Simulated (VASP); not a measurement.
# Au2S: equation of state with PBE

Crystal: Au2S.

```
S Au
1.0
     3.64299    0.00000    0.00000
     0.00000    3.64299    0.00000
     0.00000    0.00000    4.83703
S Au
1 2
Direct
  0.00000 0.00000 0.50000
  0.00000 0.00000 0.00000
  0.50000 0.50000 0.50000
```

The cell was built by a generator and needn't be a form met in nature.

```json
{
 "Program": "VASP 6.6.1",
 "Task": "equation of state",
 "Functional": "PBE",
 "Potentials or basis": "VASP PAW PBE potentials, release 64 (S, Au)",
 "Cutoff": "520 eV",
 "k mesh": "7 × 7 × 6",
 "Occupations": "fermi-dirac, width 0.05 eV",
 "Spin": "no spin polarisation"
}
```

```json
{
  "Equilibrium volume": "21.31 Å³/atom",
  "Bulk modulus at fixed shape and positions": "75 GPa",
  "Pressure derivative of the bulk modulus": "4.8 (rough: it moves with the points fitted)"
}
```

Energy against volume, from the lowest point:
```tsv
volume (Å³/atom)	energy (meV/atom)
20.114	17.37
20.542	6.84
20.970	1.19
21.398	0.00
21.826	2.77
22.254	9.03
22.682	18.34
```

All runs of the series together: 5.6 min on 1 thread of Intel(R) Xeon(R) Platinum 8259CL CPU @ 2.50GHz (Skylake/Cascade Lake), on a shared host.

Caveat: the cell was scaled at fixed shape and fractional positions, which overstates the stiffness of a crystal with free parameters, most of all of layers and chains. Spin-orbit coupling is left out, which matters for the levels of Au.
